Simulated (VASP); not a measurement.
# Hf2CO2 in VASP: single point with PBE+D3(BJ)

Aim: the single point of Hf2CO2 with PBE+D3(BJ).

Program: VASP 6.6.1. These are calculated values, not measurements. Logs are shortened: lines on timing, memory, paths and dates and some standing lists are left out, and cuts for length are marked.

**1. The cell of the first run**

The cell holds a slab with vacuum, 5 atoms: a = 3.233 Å, b = 3.233 Å, c = 22.780 Å, α = 90.00°, β = 90.00°, γ = 120.00°.

**2. Single point, PBE+D3(BJ)**

Contents of INCAR:

```
  PREC = Accurate
  ENCUT = 520
  EDIFF = 1E-6
  ISMEAR = 0
  SIGMA = 0.04
  LREAL = F
  LASPH = T
  NELM = 120
  ALGO = Normal
  ISIF = 2
  LWAVE = F
  LCHARG = F
  LDIPOL = T
  IDIPOL = 3
  DIPOL = 0.5 0.5 0.575
  GGA = PE
  IVDW = 12
  NBANDS = 26
  GGA_COMPAT = F
  NELMDL = -8
```

Contents of KPOINTS:

```
Automatic mesh
0
Gamma
  12 12 1
```

Contents of POSCAR:

```
Hf2CO2
1.0
    3.2334073459      0.0000000000      0.0000000000
   -1.6167036730      2.8002129023      0.0000000000
    0.0000000000      0.0000000000     22.7800000000
O Hf C
2 2 1
Direct
    0.6666666667      0.3333333333      0.4725481745
    0.3333333333      0.6666666667      0.6772574867
    0.3333333333      0.6666666667      0.5143346983
    0.6666666667      0.3333333333      0.6354187839
    0.0000000000      0.0000000000      0.5748645569
```

Potentials or basis: VASP PAW PBE potentials, release 64 (O, Hf_pv, C).

Launch:

```console
$ cat potpaw_PBE.64/O/POTCAR potpaw_PBE.64/Hf_pv/POTCAR potpaw_PBE.64/C/POTCAR > POTCAR
$ mpirun -np 1 vasp_std > vasp.out
```

OUTCAR:

```text
PREC = Accurate
   ENCUT = 520
   EDIFF = 1E-6
   ISMEAR = 0
   LREAL = F
   LASPH = T
   NELM = 120
   ISIF = 2
   GGA = PE
   IVDW = 12
   NELMDL = -8
 IVDW          = 12

 ion  position               nearest neighbor table
   1  0.667  0.333  0.473-   3 2.10   3 2.10   3 2.10
   2  0.333  0.667  0.677-   4 2.10   4 2.10   4 2.10
   3  0.333  0.667  0.514-   1 2.10   1 2.10   1 2.10   5 2.32   5 2.32   5 2.32   4 3.33   4 3.33
                             4 3.33
   4  0.667  0.333  0.635-   2 2.10   2 2.10   2 2.10   5 2.32   5 2.32   5 2.32   3 3.33   3 3.33
                             3 3.33
   5  0.000  0.000  0.575-   3 2.32   3 2.32   3 2.32   4 2.32   4 2.32   4 2.32

  LATTYP: Found a hexagonal cell.
 ALAT       =     3.2334073459
 C/A-ratio  =     7.0451995567

  Lattice vectors:

 A1 = (   3.2334073459,   0.0000000000,   0.0000000000)
 A2 = (  -1.6167036730,   2.8002129023,   0.0000000000)
 A3 = (   0.0000000000,   0.0000000000,  22.7800000000)

Analysis of symmetry for initial positions (statically):
=====================================================================
 Subroutine PRICEL returns:
 Original cell was already a primitive cell.

 Routine SETGRP: Setting up the symmetry group for a
 hexagonal supercell.

 Subroutine GETGRP returns: Found  6 space group operations
 (whereof  6 operations were pure point group operations)
 out of a pool of 24 trial point group operations.

The static configuration has the point symmetry C_3v.

Analysis of symmetry for dynamics (positions and initial velocities):
=====================================================================
 Subroutine PRICEL returns:
 Original cell was already a primitive cell.

 Routine SETGRP: Setting up the symmetry group for a
 hexagonal supercell.

 Subroutine GETGRP returns: Found  6 space group operations
 (whereof  6 operations were pure point group operations)
 out of a pool of 24 trial point group operations.

The dynamic configuration has the point symmetry C_3v.

 Subroutine INISYM returns: Found  6 space group operations
 (whereof  6 operations are pure point group operations),
 and found     1 'primitive' translations

----------------------------------------------------------------------------------------

                                     Primitive cell

  volume of cell :     206.2553

  direct lattice vectors                    reciprocal lattice vectors
     3.233407346  0.000000000  0.000000000     0.309271271  0.178557852  0.000000000
    -1.616703673  2.800212902  0.000000000     0.000000000  0.357115703  0.000000000
     0.000000000  0.000000000 22.780000000     0.000000000  0.000000000  0.043898156

  length of vectors
     3.233407346  3.233407346 22.780000000     0.357115703  0.357115703  0.043898156

  position of ions in fractional coordinates (direct lattice)
     0.666666667  0.333333333  0.472548174
     0.333333333  0.666666667  0.677257487
     0.333333333  0.666666667  0.514334698
     0.666666667  0.333333333  0.635418784
     0.000000000  0.000000000  0.574864557

  ion indices of the primitive-cell ions
   primitive index   ion index
                 1           1
                 2           2
                 3           3
                 4           4
                 5           5

----------------------------------------------------------------------------------------

 KPOINTS: Automatic mesh

Automatic generation of k-mesh.
 Grid dimensions read from file:
 generate k-points for:   12   12    1

 Generating k-lattice:

  Cartesian coordinates                     Fractional coordinates (reciprocal lattice)
     0.025772606  0.014879821  0.000000000     0.083333333  0.000000000  0.000000000
     0.000000000  0.029759642  0.000000000     0.000000000  0.083333333  0.000000000
     0.000000000  0.000000000  0.043898156     0.000000000  0.000000000  1.000000000

  Length of vectors
     0.029759642  0.029759642  0.043898156

  Shift w.r.t. Gamma in fractional coordinates (k-lattice)
     0.000000000  0.000000000  0.000000000

 Subroutine IBZKPT returns following result:
 ===========================================

 Found     19 irreducible k-points:

 Following reciprocal coordinates:
            Coordinates               Weight
  0.000000  0.000000  0.000000      1.000000
  0.083333 -0.000000  0.000000      6.000000
  0.166667 -0.000000  0.000000      6.000000
  0.250000 -0.000000  0.000000      6.000000
  0.333333 -0.000000  0.000000      6.000000
  0.416667 -0.000000  0.000000      6.000000
[... 11 lines left out ...]
  0.333333  0.250000  0.000000     12.000000
  0.333333  0.333333  0.000000      2.000000
   k-points           NKPTS =     19   k-points in BZ     NKDIM =     19   number of bands    NBANDS=     26
   number of dos      NEDOS =    301   number of ions     NIONS =      5
   total plane-waves  NPLWV = 103680
   dimension x,y,z NGX =    24 NGY =   24 NGZ =  180
   dimension x,y,z NGXF=    48 NGYF=   48 NGZF=  360
   ions per type =               2   2   1
   NGX,Y,Z   is equivalent  to a cutoff of  12.34, 12.34, 13.14 a.u.
   NGXF,Y,Z  is equivalent  to a cutoff of  24.68, 24.68, 26.27 a.u.
 SYSTEM =  unknown system
   PREC   = accura    normal or accurate (medium, high low for compatibility)
   ISTART =      0    job   : 0-new  1-cont  2-samecut
   ICHARG =      2    charge: 1-file 2-atom 10-const
   ISPIN  =      1    spin polarized calculation?
   LNONCOLLINEAR =      F non collinear calculations
   LSORBIT =      F    spin-orbit coupling
   LASPH  =      T    aspherical Exc in radial PAW
   ENCUT  =  520.0 eV  38.22 Ry    6.18 a.u.   6.01  6.01 42.36*2*pi/ulx,y,z
   NELM   =    120;   NELMIN=  2; NELMDL= -8     # of ELM steps
   EDIFF  = 0.1E-05   stopping-criterion for ELM
   LREAL  =      F    real-space projection
   EDIFFG = 0.1E-04   stopping-criterion for IOM
   NSW    =      0    number of steps for IOM
   IBRION =     -1    ionic relax: 0-MD 1-quasi-New 2-CG
   NFREE  =      0    steps in history (QN), initial steepest desc. (CG)
   ISIF   =      2    stress and relaxation
   ISYM   =      2    0-nonsym 1-usesym 2-fastsym
   POTIM  = 0.5000    time-step for ionic-motion
   TEBEG  =    0.0;   TEEND  =   0.0 temperature during run
   PSTRESS=    0.0 pullay stress
   NELECT =      36.0000    total number of electrons
   NUPDOWN=      -1.0000    fix difference up-down
   EMIN   =  10.00;   EMAX   =-10.00  energy-range for DOS
   EFERMI =   0.00;   METHOD = LEGACY
   ISMEAR =     0;   SIGMA  =   0.04  broadening in eV -4-tet -1-fermi 0-gaus
   EFERMI_NEDOS =   21; number of points for ismear=-14 and -15
   IALGO  =     38    algorithm
   IMIX   =      4    mixing-type and parameters
     AMIX     =   0.40;   BMIX     =  1.00
     AMIX_MAG =   1.60;   BMIX_MAG =  1.00
  volume/ion in A,a.u.               =      41.25       278.38
  Fermi-wavevector in a.u.,A,eV,Ry     =   0.914901  1.728912 11.388664  0.837043
  Thomas-Fermi vector in A             =   2.039581
   LORBIT       =      0    0 simple, 1 ext, 2 COOP (PROOUT), +10 PAW based schemes
   GGA     = PE    functional components
   LHFCALC =     F    Hartree Fock is set to
   AEXX    =    0.0000 exact exchange contribution
   IVDW    =    12    specifies the selected vdW correction
   LEPSILON=     F    determine dielectric tensor
   LRPA    =     F    only Hartree local field effects (RPA)
 non-spin polarized calculation
 Gauss-broadening in eV      SIGMA  =   0.04
  energy-cutoff  :      520.00
  volume of cell :      206.26
 maximum number of plane-waves:      5634
   NGX = 13   NGY = 13   NGZ = 85

 dipolmoment           0.000000      0.000000     -0.000002 electrons x Angstroem

 number of electron      36.0000010 magnetization

 dipolmoment           0.000000      0.000000      0.000390 electrons x Angstroem

 Free energy of the ion-electron system (eV)
  ---------------------------------------------------
  ext. energy  EPLUGINS =         0.00000000
  ---------------------------------------------------
  free energy    TOTEN  =       -50.64562683 eV

  energy without entropy =      -50.64562683  energy(sigma->0) =      -50.64562683

 E-fermi :  -2.1099     XC(G=0):  -3.9295

 val. band max:       -2.3649548292   @ k =   0.0000   0.0000   0.0000
 cond. band min:      -1.4295416520   @ k =   0.5000  -0.0000   0.0000
 fundamental gap:      0.9354131772
 Fermi energy:        -2.1099177467

 k-point     1 :       0.0000    0.0000    0.0000
  band No.  band energies     occupation
      1     -33.0707      2.00000
      2     -32.7789      2.00000
      3     -32.5529      2.00000
      4     -32.5529      2.00000
      5     -32.5268      2.00000
      6     -32.5268      2.00000
[... 18 lines left out ...]
     25       2.1018      0.00000
     26       2.9505      0.00000

 k-point     2 :       0.0833   -0.0000    0.0000
  band No.  band energies     occupation
      1     -33.0563      2.00000
      2     -32.7850      2.00000
      3     -32.5941      2.00000
      4     -32.5781      2.00000
      5     -32.5649      2.00000
      6     -32.5345      2.00000
[... 18 lines left out ...]
     25       2.1928      0.00000
     26       3.0054      0.00000

 k-point     3 :       0.1667   -0.0000    0.0000
  band No.  band energies     occupation
      1     -33.0159      2.00000
      2     -32.8351      2.00000
      3     -32.7218      2.00000
      4     -32.6642      2.00000
      5     -32.5965      2.00000
      6     -32.5568      2.00000
[... 427 lines left out ...]
 k-point    18 :       0.3333    0.2500    0.0000
  band No.  band energies     occupation
      1     -33.1777      2.00000
      2     -33.1492      2.00000
      3     -32.9310      2.00000
      4     -32.8565      2.00000
      5     -32.7696      2.00000
      6     -32.7078      2.00000
[... 18 lines left out ...]
     25       4.7139      0.00000
     26       5.6451      0.00000

 k-point    19 :       0.3333    0.3333    0.0000
  band No.  band energies     occupation
      1     -33.1283      2.00000
      2     -33.1279      2.00000
      3     -33.0056      2.00000
      4     -32.9110      2.00000
      5     -32.7347      2.00000
      6     -32.7345      2.00000
[... 18 lines left out ...]
     25       5.1884      0.00000
     26       5.1895      0.00000

------------------------ aborting loop because EDIFF is reached ----------------------------------------

 vacuum level on the upper side and lower side of the slab       (xc-potential included)        -0.187        -0.196

 Edisp (eV)   -0.94349

 E8    (eV) :    -0.4487

  FORCE on cell =-STRESS in cart. coord.  units (eV):
  Direction    XX          YY          ZZ          XY          YZ          ZX
  --------------------------------------------------------------------------------------
  -------------------------------------------------------------------------------------
  Total       0.86492     0.86492    -0.59842    -0.00000     0.00000     0.00000
  in kB       6.71867     6.71867    -4.64847    -0.00000     0.00000     0.00000
  external pressure =        2.93 kB  Pullay stress =        0.00 kB

 VOLUME and BASIS-vectors are now :
 -----------------------------------------------------------------------------
  energy-cutoff  :      520.00
  volume of cell :      206.26
      direct lattice vectors                 reciprocal lattice vectors
     3.233407346  0.000000000  0.000000000     0.309271271  0.178557852  0.000000000
    -1.616703673  2.800212902  0.000000000     0.000000000  0.357115703  0.000000000
     0.000000000  0.000000000 22.780000000     0.000000000  0.000000000  0.043898156

 POSITION                                       TOTAL-FORCE (eV/Angst)
 -----------------------------------------------------------------------------------
      1.61670      0.93340     10.76465        -0.000000      0.000000      0.169463
     -0.00000      1.86681     15.42793         0.000000     -0.000000     -0.187901
     -0.00000      1.86681     11.71654        -0.000000     -0.000000     -0.101861
      1.61670      0.93340     14.47484         0.000000     -0.000000      0.112416
      0.00000      0.00000     13.09541         0.000000     -0.000000      0.007883
 -----------------------------------------------------------------------------------
    total drift:                               -0.000000     -0.000000      0.000017

  FREE ENERGIE OF THE ION-ELECTRON SYSTEM (eV)
  ---------------------------------------------------
  free  energy   TOTEN  =       -51.5891150777 eV

  energy  without entropy=      -51.5891150777  energy(sigma->0) =      -51.58911508

 vacuum level on the upper side and lower side of the slab         2.994         2.983
```

Wall time 2.7 min (1 thread of Intel Xeon (Emerald Rapids), shared host); peak memory 0.37 GiB.

Results:

```yaml
Free_energy: -51.5891 eV
Largest_force: 0.188 eV/Å
Band_gap_on_the_k_mesh: 0.94 eV (least direct gap 2.03 eV)
Dispersion_energy_per_atom: -0.189 eV
```

Forces in eV/Å, atoms in the order of the input:
```
O    0.000  0.000  0.169
O    0.000  0.000 -0.188
Hf   0.000  0.000 -0.102
Hf   0.000  0.000  0.112
C    0.000  0.000  0.008
```

Caveat: spin-orbit coupling is left out, which moves the levels of the heavy elements.
